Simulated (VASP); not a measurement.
Output of a VASP run:

File OUTCAR:
```
 ion  position               nearest neighbor table
   1  0.493  0.498  0.504-
   2  0.015  0.006  0.999-   3 3.02   5 3.13   4 3.14   4 3.16   5 3.16   3 3.27
   3  0.496  0.001  0.986-   2 3.02   2 3.27
   4  0.992  0.505  0.016-   2 3.14   2 3.16
   5  0.003  0.991  0.496-   2 3.13   2 3.16
  LATTYP: Found a simple cubic cell.
 ALAT       =     6.2862300000
 Subroutine PRICEL returns:
 Original cell was already a primitive cell.
 Subroutine GETGRP returns: Found  1 space group operations
The static configuration has the point symmetry C_1 .
The dynamic configuration has the point symmetry C_1 .
 Subroutine INISYM returns: Found  1 space group operations
 Subroutine IBZKPT returns following result:
 Found      8 irreducible k-points:

 Following reciprocal coordinates:
            Coordinates               Weight
  0.000000  0.000000  0.000000      1.000000
  0.500000  0.000000  0.000000      1.000000
  0.000000  0.500000  0.000000      1.000000
  0.000000  0.000000  0.500000      1.000000
  0.500000  0.500000  0.000000      1.000000
  0.000000  0.500000  0.500000      1.000000
  0.500000  0.000000  0.500000      1.000000
  0.500000  0.500000  0.500000      1.000000
   k-points           NKPTS =      8   k-points in BZ     NKDIM =      8   number of bands    NBANDS=     26
   number of dos      NEDOS =    301   number of ions     NIONS =      5
   total plane-waves  NPLWV =  46656
   dimension x,y,z NGX =    36 NGY =   36 NGZ =   36
   dimension x,y,z NGXF=    72 NGYF=   72 NGZF=   72
   ions per type =               1   1   3
   PREC   = accura    normal or accurate (medium, high low for compatibility)
   ISTART =      0    job   : 0-new  1-cont  2-samecut
   ICHARG =      2    charge: 1-file 2-atom 10-const
   ISPIN  =      1    spin polarized calculation?
   LNONCOLLINEAR =      F non collinear calculations
   LSORBIT =      F    spin-orbit coupling
   INIWAV =      1    electr: 0-lowe 1-rand  2-diag
   ENCUT  =  300.0 eV  22.05 Ry    4.70 a.u.   8.88  8.88  8.88*2*pi/ulx,y,z
   NELM   =    100;   NELMIN=  2; NELMDL= -5     # of ELM steps
   EDIFF  = 0.1E-05   stopping-criterion for ELM
   LREAL  =      F    real-space projection
   NLSPLINE    = F    spline interpolate recip. space projectors
   LMAXMIX     =    4 max onsite mixed and CHGCAR
   VOSKOWN=      0    Vosko Wilk Nusair interpolation
   EDIFFG = 0.1E-04   stopping-criterion for IOM
   NSW    =      0    number of steps for IOM
   NBLOCK =      1;   KBLOCK =      1    inner block; outer block
   IBRION =     -1    ionic relax: 0-MD 1-quasi-New 2-CG
   NFREE  =      0    steps in history (QN), initial steepest desc. (CG)
   ISIF   =      2    stress and relaxation
   ISYM   =      2    0-nonsym 1-usesym 2-fastsym
   TEIN   =    0.0    initial temperature
   TEBEG  =    0.0;   TEEND  =   0.0 temperature during run
   SMASS  =  -3.00    Nose mass-parameter (am)
   PSTRESS=    0.0 pullay stress
   NELECT =      44.0000    total number of electrons
   EFERMI =   0.00;   METHOD = LEGACY
   ISMEAR =    -1;   SIGMA  =   0.01  broadening in eV -4-tet -1-fermi 0-gaus
   IALGO  =     38    algorithm
   LDIAG  =      T    sub-space diagonalisation (order eigenvalues)
   IMIX   =      4    mixing-type and parameters
     AMIX     =   0.40;   BMIX     =  1.00
     AMIX_MAG =   1.60;   BMIX_MAG =  1.00
     AMIN     =   0.10
   GGA     = PE    functional components
   VOSKOWN =     0    Vosko Wilk Nusair interpolation
   LHFCALC =     F    Hartree Fock is set to
   LHFONE  =     F    Hartree Fock one center treatment
   AEXX    =    0.0000 exact exchange contribution
   IVDW    =     0    specifies the selected vdW correction
   LEPSILON=     F    determine dielectric tensor
   LRPA    =     F    only Hartree local field effects (RPA)
  energy-cutoff  :      300.00
  volume of cell :      248.41
      direct lattice vectors                 reciprocal lattice vectors
     6.286230000  0.000000000  0.000000000     0.159077857  0.000000000  0.000000000
     0.000000000  6.286230000  0.000000000     0.000000000  0.159077857  0.000000000
...
```

**OSZICAR**
```
       N       E                     dE             d eps       ncg     rms          rms(c)
DAV:   1     0.287823443841E+03    0.28782E+03   -0.13756E+04   416   0.101E+03
DAV:   2     0.160100385373E+02   -0.27181E+03   -0.26702E+03   538   0.254E+02
DAV:   3    -0.126509133481E+02   -0.28661E+02   -0.28600E+02   476   0.998E+01
DAV:   4    -0.136158629071E+02   -0.96495E+00   -0.96155E+00   584   0.223E+01
DAV:   5    -0.136337196774E+02   -0.17857E-01   -0.17853E-01   522   0.247E+00    0.371E+00
DAV:   6    -0.132413362082E+02    0.39238E+00   -0.70153E-01   484   0.403E+00    0.255E+00
DAV:   7    -0.131916197957E+02    0.49716E-01   -0.47823E-01   508   0.276E+00    0.118E+00
DAV:   8    -0.131996055146E+02   -0.79857E-02   -0.61732E-02   442   0.166E+00    0.370E-01
DAV:   9    -0.131992312332E+02    0.37428E-03   -0.87308E-03   512   0.694E-01    0.148E-01
DAV:  10    -0.131994075651E+02   -0.17633E-03   -0.10584E-03   474   0.173E-01    0.699E-02
DAV:  11    -0.131994930729E+02   -0.85508E-04   -0.31835E-04   500   0.115E-01    0.412E-02
DAV:  12    -0.131994928257E+02    0.24718E-06   -0.17360E-05   510   0.294E-02    0.255E-02
DAV:  13    -0.131994922180E+02    0.60775E-06   -0.43925E-06   436   0.975E-03
   1 F= -.13199492E+02 E0= -.13199492E+02  d E =-.117618E-10
```

File OUTCAR:
```
------------------------ aborting loop because EDIFF is reached ----------------------------------------
  FORCE on cell =-STRESS in cart. coord.  units (eV):
  Direction    XX          YY          ZZ          XY          YZ          ZX
  --------------------------------------------------------------------------------------
  Total        1.9922001      1.7856138      1.8646702      0.0100112      0.0475171      0.0430285
  in kB       12.8491008     11.5166804     12.0265710      0.0645693      0.3064711      0.2775209
  external PRESSURE =      12.1307841 kB  Pullay stress =       0.0000000 kB
  volume of cell :      248.41
      direct lattice vectors                 reciprocal lattice vectors
     6.286230000  0.000000000  0.000000000     0.159077857  0.000000000  0.000000000
     0.000000000  6.286230000  0.000000000     0.000000000  0.159077857  0.000000000
     0.000000000  0.000000000  6.286230000     0.000000000  0.000000000  0.159077857
 POSITION                                       TOTAL-FORCE (eV/Angst)
 -----------------------------------------------------------------------------------
      3.10212      3.12747      3.16570         0.006870      0.011701     -0.007142
      0.09692      0.03769      6.27767         0.271392      0.089562      0.010678
      3.11670      0.00497      6.19989        -0.167140     -0.055706     -0.044188
      6.23709      3.17270      0.10020        -0.084518      0.065065      0.115812
      0.01963      6.22964      3.11523        -0.026605     -0.110622     -0.075161
 -----------------------------------------------------------------------------------
    total drift:                               -0.001072      0.000146      0.000251
  FREE ENERGIE OF THE ION-ELECTRON SYSTEM (eV)
  ---------------------------------------------------
  free  energy   TOTEN  =       -13.1994922180 eV

  energy  without entropy=      -13.1994922180  energy(sigma->0) =      -13.19949222
```
(Selected blocks of OUTCAR.)

POSCAR:
```
CsSnI3
1
    6.2862300000     0.0000000000     0.0000000000
    0.0000000000     6.2862300000     0.0000000000
    0.0000000000     0.0000000000     6.2862300000
Cs Sn I
1 1 3
Direct
  0.4934790000   0.4975110000   0.5035930000
  0.0154180000   0.0059960000  -0.0013610000
  0.4957980000   0.0007900000  -0.0137350000
 -0.0078170000   0.5047060000   0.0159400000
  0.0031220000  -0.0090030000   0.4955640000
```

Task: Reconstruct the remaining input files.

Result: One answer among several that fit: the input of the run itself, PBE GGA, plane waves, VASP's PBE PAW potentials (set 64).

KPOINTS:
```
Automatic mesh
0
Gamma
2 2 2
0 0 0
```

INCAR:
```
EDIFF=1E-6
LREAL=.FALSE.   # projection in real space or not
ISMEAR=-1   # Fermi-Dirac
ISIF=2   # forces and stress, cell fixed
NELM=100
SIGMA=0.01
LMAXMIX=4   # l cut-off of mixed one-centre charges
LWAVE=.FALSE.
GGA=PE   # PBE
PREC=Accurate
LASPH=.TRUE.   # aspherical one-centre terms
ALGO=Normal
LCHARG=.FALSE.
ENCUT=300
SYSTEM=CsSnI3
```

POTCAR, in this order: Cs_sv Sn_d I (PBE.64 set). Program: vasp_std.

At this cut-off the stress carries a Pulay error, which pulls relaxed volumes low.

The structure comes from a computed database's CsSnI3 entry; how it stands against other phases isn't given here. The cell was not relaxed at this level, atoms are displaced from their ideal sites. The k-mesh is coarse (spacing up to 0.50 per Å, 2π included), so the numbers may not be converged in it.
